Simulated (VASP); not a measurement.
A convergence study with VASP on Sn (diamond): one setting is varied, all else stays as given below, so the limit is that of these other settings. Each run relaxes cell and ions from the cell shown. The basis is that of the starting cell, so low cut-offs carry a Pulay error.

```yaml
crystal:
  lattice:
    - [0.00000, 3.24450, 3.24450]
    - [3.24450, 0.00000, 3.24450]
    - [3.24450, 3.24450, 0.00000]
  atoms:
    - { symbol: Sn, position: [0.00000, 0.00000, 0.00000] }
    - { symbol: Sn, position: [0.25000, 0.25000, 0.25000] }
```

Level of theory: PBE GGA, VASP's PBE PAW potentials (set 64) (plane waves; VASP). The tightest run used: 700 eV cut-off, 6×6×6 Γ-centred mesh, Gaussian smearing of 0.050 eV, potentials Sn_d.

```csv
setting,relaxed volume (Å³/atom),E (eV/atom),plane waves
ENCUT = 200,31.414,-3.7822,447
ENCUT = 250,36.221,-3.8244,624
ENCUT = 300,36.653,-3.8258,821
ENCUT = 350,36.467,-3.8228,1032
ENCUT = 400,36.717,-3.8283,1258
```

Question: These are the cheaper rows. Estimate the results at ENCUT = 700, and how far the last row shown lies from them.

Answer: 
```tsv
quantity	tightest run	last row shown is off by
relaxed volume (Å³/atom)	36.861	-0.144
E (eV/atom)	-3.8301	0.0017
```

The compound is Sn in the diamond structure, grey tin, stable below 13 °C.
